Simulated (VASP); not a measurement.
# Cd: surface energy and work function by face

Which face of Cd is cheapest, and which holds its electrons hardest?

Calculated with VASP 6.6.1; PBEsol; plane waves and PAW (Cd).

## (1) Set-up

The structure is hexagonal, space group P6_3/mmc (No. 194). Conventional cell: a = 2.980 Å, b = 2.980 Å, c = 5.620 Å, α = 90.00°, β = 90.00°, γ = 120.00°. Nearest to Cd lie 12 Cd at 2.98 to 3.29 Å.

Structure file:

```xyz
2
Lattice="2.9800 0.0000 0.0000 -1.4900 2.5808 0.0000 0.0000 0.0000 5.6203" Properties=species:S:1:pos:R:3 pbc="T T T"
Cd    0.0000    0.0000    0.0000
Cd    0.0000    1.7205    2.8101
```

## (2) The bulk reference, job relaxation, k-mesh 15×15×7

The bulk crystal is relaxed first, so that the slabs are cut at this functional's lattice.

INCAR reads:

```
SYSTEM = Cd
PREC = Accurate
ENCUT = 420
EDIFF = 1E-06
NELM = 120
ISMEAR = 1
SIGMA = 0.15
LREAL = .FALSE.
ALGO = Normal
GGA = PS
NBANDS = 18
LORBIT = 11
LWAVE = .FALSE.
LCHARG = .FALSE.
KPAR = 4
IBRION = 2
NSW = 30
ISIF = 3
EDIFFG = -0.01
POTIM = 0.4
```

POSCAR reads:

```
Cd
1.0
    2.9800000000      0.0000000000      0.0000000000
   -1.4900000000      2.5807557033      0.0000000000
    0.0000000000      0.0000000000      5.6202800000
Cd
2
Direct
    0.0000000000      0.0000000000      0.0000000000
    0.3333333333      0.6666666667      0.5000000000
```

KPOINTS reads:

```
Automatic mesh
0
Gamma
15 15 7
0 0 0
```

The projector-augmented-wave data sets are Cd (PBE family, release 64).

Run with:

```
$ mpirun -np 4 vasp_std
```

The program printed:

```text
[banner, memory and clock lines left out]
running    4 mpi-ranks, on    1 nodes
 distrk:  each k-point on    1 cores,    4 groups
 distr:  one band on    1 cores,    1 groups

 POSCAR found type information on POSCAR Cd
 POSCAR found :  1 types and       2 ions
|                                                                             |
|               ----> ADVICE to this user running VASP <----                  |
|                                                                             |
|     You enforced a specific xc type in the INCAR file but a different       |
|     [... a line on the potential file left out ...]
|     I HOPE YOU KNOW WHAT YOU ARE DOING!                                     |
|                                                                             |

 LDA part: xc-table for (Slater+PW92), standard interpolation
 POSCAR, INCAR and KPOINTS ok, starting setup
 FFT: planning ... GRIDC
 FFT: planning ... GRID_SOFT
 FFT: planning ... GRID
 WAVECAR not read
 entering main loop
       N       E                     dE             d eps       ncg     rms          rms(c)
DAV:   1     0.154684762310E+03    0.15468E+03   -0.12035E+04  3984   0.114E+03
DAV:   2     0.837637108755E+00   -0.15385E+03   -0.14918E+03  3992   0.322E+02
DAV:   3    -0.257189066934E+01   -0.34095E+01   -0.34042E+01  4476   0.559E+01
DAV:   4    -0.257711580210E+01   -0.52251E-02   -0.52247E-02  4288   0.198E+00
DAV:   5    -0.257713126757E+01   -0.15465E-04   -0.15465E-04  4246   0.107E-01    0.436E+00
DAV:   6    -0.241345841685E+01    0.16367E+00   -0.41248E-01  4134   0.795E+00    0.352E+00
DAV:   7    -0.240189564557E+01    0.11563E-01   -0.31663E-02  4184   0.165E+00    0.193E+00
DAV:   8    -0.240004040477E+01    0.18552E-02   -0.31859E-03  4046   0.732E-01    0.945E-02
DAV:   9    -0.240005759039E+01   -0.17186E-04   -0.29737E-05  4350   0.594E-02    0.425E-02
DAV:  10    -0.240007602373E+01   -0.18433E-04   -0.16119E-05  4136   0.445E-02    0.293E-03
DAV:  11    -0.240007641346E+01   -0.38974E-06   -0.10898E-07  2194   0.320E-03
   1 F= -.24000764E+01 E0= -.23999350E+01  d E =-.240008E+01
 curvature:   0.00 expect dE= 0.000E+00 dE for cont linesearch  0.000E+00
 trial: gam= 0.00000 g(F)=  0.798E-48 g(S)=  0.184E-01 ort = 0.000E+00 (trialstep = 0.100E+01)
 search vector abs. value=  0.184E-01
 bond charge predicted
       N       E                     dE             d eps       ncg     rms          rms(c)
DAV:   1    -0.272710409760E+01   -0.32703E+00   -0.58405E+00  4036   0.291E+01    0.379E+00
DAV:   2    -0.243137835924E+01    0.29573E+00   -0.77513E-01  4030   0.119E+01    0.109E+00
DAV:   3    -0.241360988146E+01    0.17768E-01   -0.34220E-02  4366   0.195E+00    0.842E-01
DAV:   4    -0.240961062831E+01    0.39993E-02   -0.52964E-03  4036   0.560E-01    0.107E-01
DAV:   5    -0.240958414476E+01    0.26484E-04   -0.19845E-04  4018   0.161E-01    0.437E-02
DAV:   6    -0.240959572952E+01   -0.11585E-04   -0.84792E-06  4222   0.240E-02    0.133E-02
DAV:   7    -0.240959737654E+01   -0.16470E-05   -0.16902E-06  3304   0.119E-02    0.259E-03
DAV:   8    -0.240959737387E+01    0.26680E-08   -0.32452E-08  2028   0.161E-03
   2 F= -.24095974E+01 E0= -.24095917E+01  d E =-.952096E-02
[...]
3 F= -.24095978E+01 E0= -.24095922E+01  d E =-.952141E-02
[...]
4 F= -.24097509E+01 E0= -.24097706E+01  d E =-.153121E-03
[...]
5 F= -.24098387E+01 E0= -.24098811E+01  d E =-.240827E-03
 curvature:  -0.91 expect dE=-0.427E-04 dE for cont linesearch -0.411E-04
 ZBRENT: increasing intervall
 opt :   3.2687  next Energy=    -2.409924 (dE=-0.326E-03)
 bond charge predicted
       N       E                     dE             d eps       ncg     rms          rms(c)
DAV:   1    -0.241172096627E+01   -0.18822E-02   -0.73096E-02  4040   0.229E+00    0.225E-01
DAV:   2    -0.241043440058E+01    0.12866E-02   -0.13638E-03  4136   0.481E-01    0.113E-01
DAV:   3    -0.240998136049E+01    0.45304E-03   -0.46754E-04  4054   0.195E-01    0.504E-02
DAV:   4    -0.240993244354E+01    0.48917E-04   -0.11030E-04  4238   0.947E-02    0.195E-02
DAV:   5    -0.240993230389E+01    0.13965E-06   -0.71185E-06  4084   0.306E-02
   6 F= -.24099323E+01 E0= -.24100266E+01  d E =-.334480E-03
 curvature:  -1.89 expect dE=-0.177E-04 dE for cont linesearch -0.769E-08
 trial: gam= 0.07656 g(F)=  0.866E-47 g(S)=  0.938E-05 ort = 0.830E-06 (trialstep = 0.145E+01)
 search vector abs. value=  0.105E-04
 reached required accuracy - stopping structural energy minimisation
```

The job ended after 18 s (4 MPI ranks of AMD EPYC 9R45, shared host; peak memory 0.6 GiB; 71 s of CPU time).

Lines that name or quote the potential files are left out of all logs, and their timing lines are given in words.

Parts of OUTCAR (step 2):

```text
ion  position               nearest neighbor table
   1  0.000  0.000  0.000-   2 3.29   2 3.29   2 3.29   2 3.29   2 3.29   2 3.29
   2  0.333  0.667  0.500-   1 3.29   1 3.29   1 3.29   1 3.29   1 3.29   1 3.29

  LATTYP: Found a hexagonal cell.
 ALAT       =     2.9800000000
 C/A-ratio  =     1.8860000000

 Subroutine GETGRP returns: Found 24 space group operations
 (whereof 12 operations were pure point group operations)

The static configuration has the point symmetry D_3h.
 The point group associated with its full space group is D_6h.

 Found    108 irreducible k-points:

   k-points           NKPTS =    108   k-points in BZ     NKDIM =    108   number of bands    NBANDS=     18

   dimension x,y,z NGX =    20 NGY =   20 NGZ =   40
   dimension x,y,z NGXF=    40 NGYF=   40 NGZF=   80

   ENCUT  =  420.0 eV  30.87 Ry    5.56 a.u.   4.98  4.98  9.39*2*pi/ulx,y,z

   NELECT =      24.0000    total number of electrons

 k-points in reciprocal lattice and weights: Automatic mesh
   0.00000000  0.00000000  0.00000000       0.001
   0.06666667  0.00000000  0.00000000       0.004
   0.13333333  0.00000000  0.00000000       0.004
   0.20000000  0.00000000  0.00000000       0.004
   0.26666667  0.00000000  0.00000000       0.004
   0.33333333 -0.00000000  0.00000000       0.004
   0.40000000  0.00000000  0.00000000       0.004
   0.46666667  0.00000000  0.00000000       0.004
   0.06666667  0.06666667  0.00000000       0.004
[...]
0.33333333  0.26666667  0.42857143       0.015
   0.33333333  0.33333333  0.42857143       0.003

 average (electrostatic) potential at core
       1 -39.2029       2 -39.2029

 E-fermi :   3.1000

 k-point     1 :       0.0000    0.0000    0.0000
  band No.  band energies     occupation
    ...
      9      -5.6951      2.00000
     10      -5.4432      2.00000
     11      -5.4432      2.00000
     12      -0.2515      2.00000
     13      -0.1701      2.00000
     14      13.3421      0.00000
     15      17.6771      0.00000
     16      17.8348      0.00000
     17      18.3979      0.00000
     18      18.3979      0.00000

 k-point     2 :       0.0667    0.0000    0.0000
  band No.  band energies     occupation
    ...
      9      -5.7106      2.00000
     10      -5.5117      2.00000
     11      -5.4427      2.00000
     12      -0.1070      2.00000
     13      -0.0649      2.00000
     14      13.4957      0.00000
     15      16.2898      0.00000
     16      17.4326      0.00000
     17      17.6048      0.00000
     18      17.8148      0.00000

 k-point     3 :       0.1333    0.0000    0.0000
  band No.  band energies     occupation
    ...
      9      -5.6681      2.00000
     10      -5.6643      2.00000
     11      -5.4436      2.00000
     12       0.0935      2.00000
     13       0.4600      2.00000
     14      13.6992      0.00000
     15      13.9369      0.00000
     16      16.0362      0.00000
     17      17.1304      0.00000
     18      17.6265      0.00000

  Total       -0.0143348     -0.0143348     -0.0086550      0.0000000      0.0000000      0.0000000
  in kB       -0.5472130     -0.5472130     -0.3303951      0.0000000      0.0000000      0.0000000
  external PRESSURE =      -0.4749404 kB  Pullay stress =       0.0000000 kB

  energy-cutoff  :      420.00
  volume of cell :       41.97
      direct lattice vectors                 reciprocal lattice vectors
     2.937525671  0.000000000 -0.000000000     0.340422557  0.196543055  0.000000000
    -1.468762836  2.543971856  0.000000000    -0.000000000  0.393086110  0.000000000
    -0.000000000 -0.000000000  5.616310090     0.000000000 -0.000000000  0.178052847

 POSITION                                       TOTAL-FORCE (eV/Angst)
 -----------------------------------------------------------------------------------
      1.46876      2.54397      0.00000        -0.000000      0.000000      0.000000
     -0.00000      1.69598      2.80816         0.000000     -0.000000     -0.000000
 -----------------------------------------------------------------------------------
    total drift:                                0.000000     -0.000000     -0.000000

  FREE ENERGIE OF THE ION-ELECTRON SYSTEM (eV)
  ---------------------------------------------------
  free  energy   TOTEN  =        -2.4099323039 eV

  energy  without entropy=       -2.4102153122  energy(sigma->0) =       -2.41002664

 reached required accuracy - stopping structural energy minimisation

 total charge
# of ion       s       p       d       tot
------------------------------------------
    1        0.525   0.330   9.478  10.333
    2        0.525   0.330   9.478  10.333
--------------------------------------------------
tot          1.050   0.661  18.955  20.666

[... 3 further parts left out ...]
```

CONTCAR:

```
Cd
   1.00000000000000
     2.9375256712660618    0.0000000000000000   -0.0000000000000000
    -1.4687628356330309    2.5439718556067641    0.0000000000000000
    -0.0000000000000000   -0.0000000000000000    5.6163100897252889
  Cd
     2
Direct
     1.0000000000000000    1.0000000000000000    0.0000000000000000
     0.3333333332999970    0.6666666667000030    0.5000000000000000
```

The PAW data sets were made with PBE, which is usual practice but a small mismatch for other functionals. The run keeps the 24 symmetry operations of its start, so it cannot find a distortion of lower symmetry.

Relaxation path:

| step | energy less that of the first step (eV) | largest force (eV/Å) | pressure (GPa) | volume (Å³) |
| --- | --- | --- | --- | --- |
| 1 | 0.0000 | 0.0000 | -2.00 | 43.22 |
| 2 | -0.0095 | 0.0000 | 0.07 | 41.88 |
| 3 | -0.0095 | 0.0000 | 0.06 | 41.89 |
| 4 | -0.0097 | 0.0000 | -0.01 | 41.91 |
| 5 | -0.0098 | 0.0000 | 0.00 | 41.93 |
| 6 | -0.0099 | 0.0000 | -0.05 | 41.97 |

| conventional cell, symmetrised | before | after | change |
| --- | --- | --- | --- |
| a (Å) | 2.980 | 2.938 | -1.4 % |
| b (Å) | 2.980 | 2.938 | -1.4 % |
| c (Å) | 5.620 | 5.616 | -0.1 % |
| volume (Å³/atom) | 21.61 | 20.99 | -2.9 % |

The relaxed structure:

```
Cd
1.0
     2.93753    0.00000    0.00000
    -1.46876    2.54397    0.00000
     0.00000    0.00000    5.61631
Cd
2
Direct
  0.00000 0.00000 0.00000
  0.33333 0.66667 0.50000
```

This step gave:

| Item | Value |
| --- | --- |
| electronic cycles | 37 |
| electrons | 24 |
| free energy (TOTEN) | -2.410 eV |
| energy at zero smearing | -2.410 eV |
| Fermi energy | 3.1 eV |
| metallic | yes |

The run ended after 6 ionic steps, 0.010 eV below its first step, once forces and stress met EDIFFG = -0.01.

Energy at zero smearing: -2.41003 eV.

## (3) The bulk reference, job self-consistent run, k-mesh 18×18×8

INCAR reads:

```
SYSTEM = Cd
PREC = Normal
ENCUT = 320
EDIFF = 1E-06
NELM = 120
ISMEAR = 1
SIGMA = 0.15
LREAL = .FALSE.
ALGO = Fast
GGA = PS
NBANDS = 18
LORBIT = 11
LWAVE = .FALSE.
LCHARG = .FALSE.
KPAR = 4
```

POSCAR reads:

```
Cd
1.0
    2.9375256713      0.0000000000      0.0000000000
   -1.4687628356      2.5439718556      0.0000000000
    0.0000000000      0.0000000000      5.6163100897
Cd
2
Direct
    0.0000000000      0.0000000000      0.0000000000
    0.3333333333      0.6666666667      0.5000000000
```

KPOINTS reads:

```
Automatic mesh
0
Gamma
18 18 8
0 0 0
```

Run with:

```
$ mpirun -np 4 vasp_std
```

The program printed:

```text
[banner, memory and clock lines left out]
running    4 mpi-ranks, on    1 nodes
 distrk:  each k-point on    1 cores,    4 groups
 distr:  one band on    1 cores,    1 groups

 POSCAR found type information on POSCAR Cd
 POSCAR found :  1 types and       2 ions
 [... a notice as in an earlier step ...]

 LDA part: xc-table for (Slater+PW92), standard interpolation
 POSCAR, INCAR and KPOINTS ok, starting setup
 FFT: planning ... GRIDC
 FFT: planning ... GRID_SOFT
 FFT: planning ... GRID
 WAVECAR not read
 entering main loop
       N       E                     dE             d eps       ncg     rms          rms(c)
DAV:   1     0.124554683166E+03    0.12455E+03   -0.10358E+04  7052   0.920E+02
DAV:   2    -0.109048472085E+00   -0.12466E+03   -0.12190E+03  6928   0.286E+02
DAV:   3    -0.258731377244E+01   -0.24783E+01   -0.24744E+01  7640   0.460E+01
DAV:   4    -0.259051872472E+01   -0.32050E-02   -0.32048E-02  7264   0.146E+00
DAV:   5    -0.259052817038E+01   -0.94457E-05   -0.94456E-05  7208   0.819E-02    0.500E+00
RMM:   6    -0.242385836774E+01    0.16667E+00   -0.37538E-01  6704   0.574E+00    0.398E+00
RMM:   7    -0.240758203874E+01    0.16276E-01   -0.30668E-02  6870   0.124E+00    0.199E+00
RMM:   8    -0.240497900330E+01    0.26030E-02   -0.33430E-03  7114   0.784E-01    0.986E-02
RMM:   9    -0.240500030481E+01   -0.21302E-04   -0.15654E-04  7272   0.117E-01    0.289E-02
RMM:  10    -0.240501504574E+01   -0.14741E-04   -0.52071E-05  7150   0.926E-02    0.248E-02
RMM:  11    -0.240501263051E+01    0.24152E-05   -0.98685E-06  7327   0.291E-02    0.265E-03
RMM:  12    -0.240501273995E+01   -0.10944E-06   -0.22842E-07  4334   0.476E-03
   1 F= -.24050127E+01 E0= -.24050684E+01  d E =0.167087E-03
```

Wall time 4.8 s (4 MPI ranks); peak memory 0.53 GiB; 17 s of CPU time.

OUTCAR, selected parts (step 3):

```text
  LATTYP: Found a hexagonal cell.
 ALAT       =     2.9375256713
 C/A-ratio  =     1.9119186411

 Found    185 irreducible k-points:

   k-points           NKPTS =    185   k-points in BZ     NKDIM =    185   number of bands    NBANDS=     18

   dimension x,y,z NGX =    14 NGY =   14 NGZ =   28
   dimension x,y,z NGXF=    28 NGYF=   28 NGZF=   56

   ENCUT  =  320.0 eV  23.52 Ry    4.85 a.u.   4.28  4.28  8.19*2*pi/ulx,y,z

   NELECT =      24.0000    total number of electrons

 E-fermi :   3.0724

 k-point     1 :       0.0000    0.0000    0.0000
  band No.  band energies     occupation
    ...
      9      -5.6725      2.00000
     10      -5.4213      2.00000
     11      -5.4213      2.00000
     12      -0.2505      2.00000
     13      -0.1667      2.00000
     14      13.3422      0.00000
     15      17.6811      0.00000
     16      17.8498      0.00000
     17      18.3972      0.00000
     18      18.4221      0.00000

 k-point     2 :       0.0556   -0.0000    0.0000
  band No.  band energies     occupation
    ...
      9      -5.6836      2.00000
     10      -5.4701      2.00000
     11      -5.4210      2.00000
     12      -0.1232      2.00000
     13      -0.1200      2.00000
     14      13.4491      0.00000
     15      16.6988      0.00000
     16      17.6600      0.00000
     17      17.6807      0.00000
     18      17.8372      0.00000

  Total        0.1588000      0.1588000      0.0559605      0.0000000      0.0000000     -0.0000000
  in kB        6.0620000      6.0620000      2.1362247      0.0000000      0.0000000     -0.0000000
  external PRESSURE =       4.7534082 kB  Pullay stress =       0.0000000 kB

  energy-cutoff  :      320.00
  volume of cell :       41.97
      direct lattice vectors                 reciprocal lattice vectors
     2.937525671  0.000000000  0.000000000     0.340422557  0.196543055  0.000000000
    -1.468762836  2.543971856  0.000000000     0.000000000  0.393086110  0.000000000
     0.000000000  0.000000000  5.616310090     0.000000000  0.000000000  0.178052847

 POSITION                                       TOTAL-FORCE (eV/Angst)
 -----------------------------------------------------------------------------------
      0.00000      0.00000      0.00000         0.000000      0.000000      0.000000
     -0.00000      1.69598      2.80816        -0.000000      0.000000      0.000000
 -----------------------------------------------------------------------------------
    total drift:                               -0.000000      0.000000     -0.000000

  FREE ENERGIE OF THE ION-ELECTRON SYSTEM (eV)
  ---------------------------------------------------
  free  energy   TOTEN  =        -2.4050127400 eV

  energy  without entropy=       -2.4051798272  energy(sigma->0) =       -2.40506844

 total charge
# of ion       s       p       d       tot
------------------------------------------
    1        0.527   0.330   9.455  10.312
    2        0.527   0.330   9.455  10.312
--------------------------------------------------
tot          1.054   0.661  18.909  20.624

[... 2 parts as in an earlier step ...]

[... 7 further parts left out ...]
```

This step gave:

* electronic cycles: 12
* free energy (TOTEN): -2.405 eV
* energy at zero smearing: -2.405 eV
* Fermi energy: 3.072 eV

Energy at zero smearing: -2.40507 eV.

The run ends at a pressure of 0.48 GPa.

(Continued in part 2 of 4.)

[Lines on the potential files, build, host, timing and source positions are cut from VASP's logs without a mark.]

[Logs are printed without paths, hosts, clocks, repeated set-up lines and the standing remarks that a program may print on its own settings, such as how far it seeks lower states.]

[Hosts, paths, dates, database ids (printed as entryN), source tags and the programs' standing remarks are cut or masked in the printed files.]

[Runs that stopped without an error message from VASP are left out.]

[In band tables of VASP the shares of atoms and orbitals are scaled to a sum of 1 inside the atoms' spheres.]
